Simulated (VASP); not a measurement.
# AlPd (R-3m) in VASP: a series of runs, part 2 of 3

VASP 6.6.1.

### Step 3. Single point, r2SCAN

This run uses another cell than the first one, of 14.55 Å³/atom, 1.025 times its volume.

Contents of POSCAR:

```
AlPd
1.0
    1.4338236415      0.8278184654      4.0873906854
   -1.4338236415      0.8278184654      4.0873906854
    0.0000000000     -1.6556369307      4.0873906854
Al Pd
1 1
Direct
    0.0000000000      0.0000000000      0.0000000000
    0.5000000000      0.5000000000      0.5000000000
```

Contents of INCAR.step1:

```
ALGO = Normal
EDIFF = 1E-4
ENCUT = 520
GGA = PE
ISMEAR = 0
LASPH = True
LCHARG = False
LREAL = False
LWAVE = True
NBANDS = 14
NELM = 80
PREC = Accurate
SIGMA = 0.1
```

Contents of INCAR.step2:

```
ALGO = Normal
EDIFF = 1E-7
ENCUT = 520
ISIF = 2
ISMEAR = 0
ISTART = 1
LASPH = True
LCHARG = True
LELF = True
LMIXTAU = True
LREAL = False
LVHAR = True
LWAVE = False
METAGGA = R2SCAN
NBANDS = 14
NELM = 80
PREC = Accurate
SIGMA = 0.1
```

Contents of KPOINTS:

```
k-points
0
Gamma
  6 6 6
```

Potentials or basis: VASP PAW PBE potentials, release 64 (Al, Pd).

On the command line:

```sh
$ cat potpaw_PBE.64/Al/POTCAR potpaw_PBE.64/Pd/POTCAR > POTCAR
$ cp INCAR.step1 INCAR
$ mpirun -np 1 vasp_std > vasp.out
$ cp INCAR.step2 INCAR
$ mpirun -np 1 vasp_std > vasp.out
```

OUTCAR:

```text
EDIFF = 1E-7
   ENCUT = 520
   ISIF = 2
   ISMEAR = 0
   ISTART = 1
   LASPH = True
   LREAL = False
   METAGGA = R2SCAN
   NELM = 80
   PREC = Accurate

 ion  position               nearest neighbor table
   1  0.000  0.000  0.000-   2 2.63   2 2.63   2 2.63   2 2.63   2 2.63   2 2.63
   2  0.500  0.500  0.500-   1 2.63   1 2.63   1 2.63   1 2.63   1 2.63   1 2.63

  LATTYP: Found a trigonal (rhomboedric) cell.
 ALAT       =     4.4099769004
 COS(alpha) =     0.7885786506

  Lattice vectors:

 A1 = (   1.4338236415,   0.8278184654,   4.0873906854)
 A2 = (  -1.4338236415,   0.8278184654,   4.0873906854)
 A3 = (   0.0000000000,  -1.6556369307,   4.0873906854)

Analysis of symmetry for initial positions (statically):
=====================================================================
 Subroutine PRICEL returns:
 Original cell was already a primitive cell.

 Routine SETGRP: Setting up the symmetry group for a
 trigonal (rhombohedral) supercell.

 Subroutine GETGRP returns: Found 12 space group operations
 (whereof 12 operations were pure point group operations)
 out of a pool of 12 trial point group operations.

The static configuration has the point symmetry D_3d.

Analysis of symmetry for dynamics (positions and initial velocities):
=====================================================================
 Subroutine PRICEL returns:
 Original cell was already a primitive cell.

 Routine SETGRP: Setting up the symmetry group for a
 trigonal (rhombohedral) supercell.

 Subroutine GETGRP returns: Found 12 space group operations
 (whereof 12 operations were pure point group operations)
 out of a pool of 12 trial point group operations.

The dynamic configuration has the point symmetry D_3d.

 Subroutine INISYM returns: Found 12 space group operations
 (whereof 12 operations are pure point group operations),
 and found     1 'primitive' translations

----------------------------------------------------------------------------------------

                                     Primitive cell

  volume of cell :      29.1091

  direct lattice vectors                    reciprocal lattice vectors
     1.433823642  0.827818465  4.087390685     0.348717921  0.201332386  0.081551620
    -1.433823642  0.827818465  4.087390685    -0.348717921  0.201332386  0.081551620
     0.000000000 -1.655636931  4.087390685     0.000000000 -0.402664772  0.081551620

  length of vectors
     4.409976900  4.409976900  4.409976900     0.410840097  0.410840097  0.410840097

  position of ions in fractional coordinates (direct lattice)
     0.000000000  0.000000000  0.000000000
     0.500000000  0.500000000  0.500000000

  ion indices of the primitive-cell ions
   primitive index   ion index
                 1           1
                 2           2

----------------------------------------------------------------------------------------

 KPOINTS: k-points

Automatic generation of k-mesh.
 Grid dimensions read from file:
 generate k-points for:    6    6    6

 Generating k-lattice:

  Cartesian coordinates                     Fractional coordinates (reciprocal lattice)
     0.058119654  0.033555398  0.013591937     0.166666667 -0.000000000  0.000000000
    -0.058119654  0.033555398  0.013591937    -0.000000000  0.166666667  0.000000000
     0.000000000 -0.067110795  0.013591937     0.000000000  0.000000000  0.166666667

  Length of vectors
     0.068473349  0.068473349  0.068473349

  Shift w.r.t. Gamma in fractional coordinates (k-lattice)
     0.000000000  0.000000000  0.000000000

 Subroutine IBZKPT returns following result:
 ===========================================

 Found     32 irreducible k-points:

 Following reciprocal coordinates:
            Coordinates               Weight
  0.000000  0.000000  0.000000      1.000000
  0.166667 -0.000000 -0.000000      6.000000
  0.333333 -0.000000 -0.000000      6.000000
  0.500000 -0.000000 -0.000000      3.000000
  0.166667  0.166667 -0.000000      6.000000
  0.333333  0.166667 -0.000000     12.000000
[... 16 lines left out ...]
  0.500000  0.500000  0.166667      6.000000
 -0.333333  0.500000  0.166667     12.000000
 [... further k-points ...]
   k-points           NKPTS =     32   k-points in BZ     NKDIM =     32   number of bands    NBANDS=     14
   number of dos      NEDOS =    301   number of ions     NIONS =      2
   total plane-waves  NPLWV =  46656
   dimension x,y,z NGX =    36 NGY =   36 NGZ =   36
   dimension x,y,z NGXF=    72 NGYF=   72 NGZF=   72
   ions per type =               1   1
   NGX,Y,Z   is equivalent  to a cutoff of  13.57, 13.57, 13.57 a.u.
   NGXF,Y,Z  is equivalent  to a cutoff of  27.14, 27.14, 27.14 a.u.
 SYSTEM =  unknown system
   PREC   = accura    normal or accurate (medium, high low for compatibility)
   ISTART =      1    job   : 0-new  1-cont  2-samecut
   ICHARG =      0    charge: 1-file 2-atom 10-const
   ISPIN  =      1    spin polarized calculation?
   LNONCOLLINEAR =      F non collinear calculations
   LSORBIT =      F    spin-orbit coupling
   LASPH  =      T    aspherical Exc in radial PAW
   ENCUT  =  520.0 eV  38.22 Ry    6.18 a.u.   8.20  8.20  8.20*2*pi/ulx,y,z
   NELM   =     80;   NELMIN=  2; NELMDL=  0     # of ELM steps
   EDIFF  = 0.1E-06   stopping-criterion for ELM
   LREAL  =      F    real-space projection
   EDIFFG = 0.1E-05   stopping-criterion for IOM
   NSW    =      0    number of steps for IOM
   IBRION =     -1    ionic relax: 0-MD 1-quasi-New 2-CG
   NFREE  =      0    steps in history (QN), initial steepest desc. (CG)
   ISIF   =      2    stress and relaxation
   ISYM   =      2    0-nonsym 1-usesym 2-fastsym
   POTIM  = 0.5000    time-step for ionic-motion
   TEBEG  =    0.0;   TEEND  =   0.0 temperature during run
   PSTRESS=    0.0 pullay stress
   NELECT =      13.0000    total number of electrons
   NUPDOWN=      -1.0000    fix difference up-down
   EMIN   =  10.00;   EMAX   =-10.00  energy-range for DOS
   EFERMI =   0.00;   METHOD = LEGACY
   ISMEAR =     0;   SIGMA  =   0.10  broadening in eV -4-tet -1-fermi 0-gaus
   EFERMI_NEDOS =   21; number of points for ismear=-14 and -15
   IALGO  =     38    algorithm
   IMIX   =      4    mixing-type and parameters
     AMIX     =   0.40;   BMIX     =  1.00
     AMIX_MAG =   1.60;   BMIX_MAG =  1.00
  volume/ion in A,a.u.               =      14.55        98.22
  Fermi-wavevector in a.u.,A,eV,Ry     =   1.251353  2.364714 21.305152  1.565885
  Thomas-Fermi vector in A             =   2.385305
   LORBIT       =      0    0 simple, 1 ext, 2 COOP (PROOUT), +10 PAW based schemes
   METAGGA = R2SCAN    functional components
   LHFCALC =     F    Hartree Fock is set to
   AEXX    =    0.0000 exact exchange contribution
   IVDW    =     0    specifies the selected vdW correction
   LEPSILON=     F    determine dielectric tensor
   LRPA    =     F    only Hartree local field effects (RPA)
 non-spin polarized calculation
 Gauss-broadening in eV      SIGMA  =   0.10
  energy-cutoff  :      520.00
  volume of cell :       29.11
 maximum number of plane-waves:       796
 NGX is ok and might be reduce to    36
   NGX = 17   NGY = 17   NGZ = 17

 number of electron      12.9999999 magnetization

 Free energy of the ion-electron system (eV)
  ---------------------------------------------------
  ext. energy  EPLUGINS =         0.00000000
  ---------------------------------------------------
  free energy    TOTEN  =       -31.12464614 eV

  energy without entropy =      -31.12068301  energy(sigma->0) =      -31.12266458

 E-fermi :  10.0430     XC(G=0): -12.9040

 val. band max:       10.0011753906   @ k =  -0.3333   0.3333   0.1667
 cond. band min:      10.1577255718   @ k =   0.3333   0.1667  -0.0000
 fundamental gap:      0.1565501813
 Fermi energy:        10.0430413081

 k-point     1 :       0.0000    0.0000    0.0000
  band No.  band energies     occupation
      1      -0.9663      2.00000
      2       4.4198      2.00000
      3       6.3804      2.00000
      4       6.3804      2.00000
      5       7.2983      2.00000
      6       7.2983      2.00000
      7       8.2895      2.00000
      8      13.5690      0.00000
      9      22.9282      0.00000
     10      22.9282      0.00000
     11      24.1992      0.00000
     12      24.1992      0.00000
     13      25.0421      0.00000
     14      27.1742      0.00000
[... 377 lines left out ...]
      1       3.3477      2.00000
      2       4.9480      2.00000
      3       5.8339      2.00000
      4       6.3471      2.00000
      5       6.5821      2.00000
      6       7.9792      2.00000
      7      10.2488      0.00362
      8      11.7838      0.00000
      9      14.0984      0.00000
     10      17.2208      0.00000
     11      22.1904      0.00000
     12      23.2211      0.00000
     13      24.4741      0.00000
     14      26.4159      0.00000

 [... further k-points ...]
[... 5 lines left out ...]
  --------------------------------------------------------------------------------------
  -------------------------------------------------------------------------------------
  Total        0.0615280      0.0615280      0.0040516      0.0000000      0.0000000     -0.0000000
  in kB        3.3865314      3.3865314      0.2230007      0.0000000      0.0000000     -0.0000000
  external PRESSURE =       2.3320212 kB  Pullay stress =       0.0000000 kB

 VOLUME and BASIS-vectors are now :
 -----------------------------------------------------------------------------
  energy-cutoff  :      520.00
  volume of cell :       29.11
      direct lattice vectors                 reciprocal lattice vectors
     1.433823642  0.827818465  4.087390685     0.348717921  0.201332386  0.081551620
    -1.433823642  0.827818465  4.087390685    -0.348717921  0.201332386  0.081551620
     0.000000000 -1.655636931  4.087390685     0.000000000 -0.402664772  0.081551620

 POSITION                                       TOTAL-FORCE (eV/Angst)
 -----------------------------------------------------------------------------------
      0.00000      0.00000      0.00000         0.000000     -0.000000      0.000000
      0.00000      0.00000      6.13109        -0.000000      0.000000     -0.000000
 -----------------------------------------------------------------------------------
    total drift:                                0.000000     -0.000000      0.000000

  FREE ENERGIE OF THE ION-ELECTRON SYSTEM (eV)
  ---------------------------------------------------
  free  energy   TOTEN  =       -31.1246461436 eV

  energy  without entropy=      -31.1206830122  energy(sigma->0) =      -31.12266458
```

OSZICAR.step1:

```text
N       E                     dE             d eps       ncg     rms          rms(c)
DAV:   1     0.470684006249E+02    0.47068E+02   -0.56730E+03   928   0.779E+02
DAV:   2    -0.969937361926E+01   -0.56768E+02   -0.52079E+02  1106   0.169E+02
DAV:   3    -0.108217305092E+02   -0.11224E+01   -0.11200E+01  1100   0.235E+01
DAV:   4    -0.108292933277E+02   -0.75628E-02   -0.75624E-02  1082   0.220E+00
DAV:   5    -0.108294101670E+02   -0.11684E-03   -0.11684E-03  1100   0.278E-01    0.779E+00
DAV:   6    -0.104843544219E+02    0.34506E+00   -0.41183E+00  1016   0.146E+01    0.343E+00
DAV:   7    -0.103706245883E+02    0.11373E+00   -0.52962E-01   992   0.547E+00    0.199E+00
DAV:   8    -0.103507967510E+02    0.19828E-01   -0.18909E-02  1112   0.103E+00    0.310E-01
DAV:   9    -0.103500748668E+02    0.72188E-03   -0.19682E-03  1010   0.316E-01    0.129E-01
DAV:  10    -0.103499740056E+02    0.10086E-03   -0.26206E-04  1060   0.103E-01    0.258E-02
DAV:  11    -0.103499742518E+02   -0.24620E-06   -0.13968E-05   508   0.276E-02
   1 F= -.10349974E+02 E0= -.10347652E+02  d E =-.464385E-02
```

It took 98 s on 1 thread of Intel Xeon Platinum 8175M at 2.50GHz (Skylake/Cascade Lake), shared host; peak memory 0.22 GiB.

What came out:

- Free energy: -31.1246 eV
- Pressure: 0.2 GPa
- Band gap on the k mesh: none (metal or under the smearing width)

Caveat: the k mesh is coarse (spacing up to 0.43 Å⁻¹), so the values aren't converged; the PAW data sets were made with another functional, which shifts forces and pressure a little.

(Continued in part 3 of 3.)
